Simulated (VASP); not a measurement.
# From one sheet to two: GaS monolayer, part 2 of 2

What are the lattice, gap and band positions of GaS monolayer, and what does a second sheet change?

VASP 6.6.1, plane waves and PAW; the level of theory is named at each step.

So far, gap on the k-mesh (eV): step 2 (relaxing the monolayer) 2.53; step 8 (a rigid stacking) 1.88; step 13 (relaxing the bilayer) 2.09.

## (14) Levels and bands of the bilayer

The same static run as for one sheet shows what the neighbour does to the levels.

INCAR reads:

```
SYSTEM = GaS
PREC = Normal
ENCUT = 350
EDIFF = 1E-06
NELM = 120
ISMEAR = 0
SIGMA = 0.03
LREAL = .FALSE.
ALGO = Fast
GGA = MK
AGGAC = 0
LUSE_VDW = .TRUE.
PARAM1 = 0.1234
PARAM2 = 1
LASPH = .TRUE.
NBANDS = 26
LORBIT = 11
LWAVE = .FALSE.
LCHARG = .FALSE.
KPAR = 4
IDIPOL = 3
LDIPOL = .TRUE.
DIPOL = 0.5 0.5 0.5
LVHAR = .TRUE.
LVACPOTAV = .TRUE.
NEDOS = 1500
```

POSCAR reads:

```
GaS
1.0
    3.6134940726      0.0000000000      0.0000000000
   -1.8067470363      3.1293776633      0.0000000000
    0.0000000000      0.0000000000     29.4607027624
Ga S
4 4
Direct
    0.3333333300      0.6666666700      0.3261062030
    0.3333333300      0.6666666700      0.4098297645
    0.6666666700      0.3333333300      0.5901828108
    0.6666666700      0.3333333300      0.6739002735
    0.6666666700      0.3333333300      0.2884704934
    0.6666666700      0.3333333300      0.4474336185
    0.0000000000      0.0000000000      0.5525496765
    0.0000000000      0.0000000000      0.7115271599
```

KPOINTS reads:

```
Automatic mesh
0
Gamma
12 12 1
0 0 0
```

KPOINTS_OPT reads:

```
Line mode
14
Line-mode
Reciprocal
  0.00000000   0.00000000   0.00000000 GAMMA
  0.50000000   0.00000000   0.00000000 M

  0.50000000   0.00000000   0.00000000 M
  0.33333333   0.33333333   0.00000000 K

  0.33333333   0.33333333   0.00000000 K
  0.00000000   0.00000000   0.00000000 GAMMA
```

The projector-augmented-wave data sets are Ga and S (PBE family, release 64).

Started as:

```sh
> mpirun -np 4 vasp_std
```

The job ended after 2.1 min (4 MPI ranks of AMD EPYC 7R43, shared host; peak memory 1.9 GiB; 8.4 min of CPU time).

This step gave:

| Quantity | Value |
| --- | --- |
| electronic cycles | 20 |
| Fermi energy | -1.669 eV |
| least gap on mesh and path | 2.086 eV |
| least direct gap on mesh and path | 2.120 eV |
| dipole moment | 0, 0, -9.99e-4 e·Å |
| vacuum levels | 4.334, 4.35 eV |
| ionisation potentials of the upper and lower face | 6.135, 6.151 eV |
| electron affinities of the upper and lower face | 4.049, 4.065 eV |

The electronic bands at the labelled points (eV, zero at the valence-band top; v1 is the highest filled band, c1 the lowest empty one):

```tsv
point	v4	v3	v2	v1	c1	c2	c3	c4
Γ	-0.97	-0.97	-0.75	-0.03	2.09	2.49	3.32	3.38
0.46 of the way	-1.59	-1.52	-0.50	-0.20	3.00	3.09	3.20	3.31
M	-2.09	-2.04	-1.52	-1.40	2.09	2.17	2.45	2.57
0.54 of the way	-2.03	-1.86	-1.46	-1.43	2.58	2.64	3.09	3.24
K	-1.91	-1.84	-1.63	-1.53	2.36	2.42	3.45	3.46
0.46 of the way	-2.35	-2.06	-0.58	-0.48	3.31	3.36	3.50	3.63
Γ	-0.97	-0.97	-0.75	-0.03	2.09	2.49	3.32	3.38
```

Of the projections kept (Ga, S), the largest for each band there; the rest of the weight can lie on other orbitals:

```tsv
point	v4	v3	v2	v1	c1	c2	c3	c4
Γ	S 0.80	S 0.80	S 0.62	S 0.66	Ga 0.53	S 0.51	Ga 0.75	Ga 0.75
M	S 0.70	S 0.74	Ga 0.59	Ga 0.58	Ga 0.63	Ga 0.66	Ga 0.65	Ga 0.66
K	S 0.69	S 0.82	Ga 0.75	Ga 0.64	Ga 0.65	Ga 0.63	Ga 0.67	Ga 0.67
Γ	S 0.80	S 0.80	S 0.62	S 0.66	Ga 0.53	S 0.51	Ga 0.75	Ga 0.75
```

Zero at the Fermi level. Table of planar average of the electrostatic potential by height:

```tsv
height (Å)	planar average of the electrostatic potential (eV)
0	6.01
1	6.02
2	6.02
3	6.02
4	6.02
5	6.02
6	6.00
7	5.59
8	-3.08
9	-8.43
10	-1.73
11	2.18
12	-1.18
13	-11.3
14	2.77
15	5.05
16	-7.74
17	-4.83
18	-1.27
19	0.603
20	-2.07
21	-10.7
22	4.29
23	5.92
24	6.00
25	6.00
26	6.00
27	6.00
28	6.00
29	6.00
```

Density of states in the PAW spheres, an atom over height of the layer and energy from the Fermi level.

Ten even steps from '_' (0.00 states/eV) to '@' (1.08 states/eV), each cell a mean:
```
________________
________________
....__....____..
::::::::::::::::
::::::::::::::::
++====++++====++
##::::####::::**
@@----%%%%----@@
**--::****----**
==::::----::::==
==----====----==
--::--====--::--
................
________________
________________
__....____....__
::----::::----::
::++++::::++++::
..====....==--..
..----....----..
________________
________________
```
Columns: height of the layer (Å) from 8.5 to 21 (not evenly spaced); rows upwards: energy from the Fermi level (eV) from -7.9 to 0.5.

The map of layer states is cut here 0.5 eV above the Fermi level, so it leaves out the states above that.

The vacuum level lies 6.14 eV above the highest filled level at the upper face; both faces agree, as the slab has next to no dipole.

The program found no field-free point at its default tolerance, but its printed level agrees with the flat part of the planar average.

## (15) Putting the energies together

This step: monolayer and bilayer, optB86b-vdW; plane waves and PAW (VASP 6.6.1).

No new run; the numbers come from the runs before.

This step gave:

| Quantity | Value |
| --- | --- |
| polarisability per area of the slab or monolayer | 0.5076 Å |
| gap with spin orbit | 2.525 eV |
| binding energy | -19.83 meV/Å² |
| interlayer gap | 3.097 Å |
| bilayer gap | 2.086 eV |
| bilayer level below vacuum | 6.135 eV |
| lattice a | 3.613 Å |
| lattice b | 3.613 Å |
| thickness | 4.680 Å |
| monolayer gap | 2.527 eV |
| ionisation potential at the upper face | 6.459 eV |

VASP counts both for electrons: a positive EFIELD is a field along -c, and a positive dipole, in electrons times A, points along -c. Field, by row:

```tsv
EFIELD (eV/Å)	dipole along z of the monolayer (e Å)	energy change of the monolayer (eV)
-0.1	-0.03986	-0.002
0	0	0
0.1	0.03986	-0.002
```

Rigid sheets, 3.1 Å apart. Stackings, by row:

```tsv
stacking	energy above the lowest (meV/Å²)
same orientation, shift 0.33 0.67	0
turned by 180 degrees, shift 0.67 0.33	0.09921
turned by 180 degrees, shift 0.00 0.00	0.1299
turned by 180 degrees, shift 0.33 0.67	16.17
same orientation, shift 0.00 0.00	16.41
```

The polarisability is the slope of the dipole against the field, as a volume for each unit of area.

## (16) What came out

- lattice a: 3.61 Å
- monolayer gap: 2.53 eV
- gap with spin orbit: 2.52 eV
- binding energy: -19.8 meV/Å²
- interlayer gap: 3.10 Å
- bilayer gap: 2.09 eV
- polarisability per area of the slab or monolayer: 0.508 Å

**Reading.** The monolayer relaxes to a = 3.613 Å and has a gap of 2.53 eV. The ionisation potential is 6.46 eV at both faces. Of 5 rigid stackings the lowest has the upper sheet in the same orientation and shifted by (0.33, 0.67) in cell vectors, and the highest lies 16.4 meV/Å² above it. Relaxed, the sheets lie 3.10 Å apart and bind by 19.8 meV/Å². The next stacking lies close, and only the lowest was relaxed, so the order could change. The second sheet narrows the gap, to 2.09 eV. All runs are without spin polarisation. The bilayer keeps the monolayer's lattice, and only high-symmetry stackings were tried. Semilocal gaps are too small. Levels against the vacuum, binding and the bilayer's gap are without spin-orbit coupling.

[Lines on the potential files, build, host, timing and source positions are cut from VASP's logs without a mark.]

[Logs are printed without paths, hosts, clocks, repeated set-up lines and the standing remarks that a program may print on its own settings, such as how far it seeks lower states.]

[Hosts, paths, dates, database ids (printed as entryN), source tags and the programs' standing remarks are cut or masked in the printed files.]

[Runs that stopped without an error message from VASP are left out.]

[In band tables of VASP the shares of atoms and orbitals are scaled to a sum of 1 inside the atoms' spheres.]
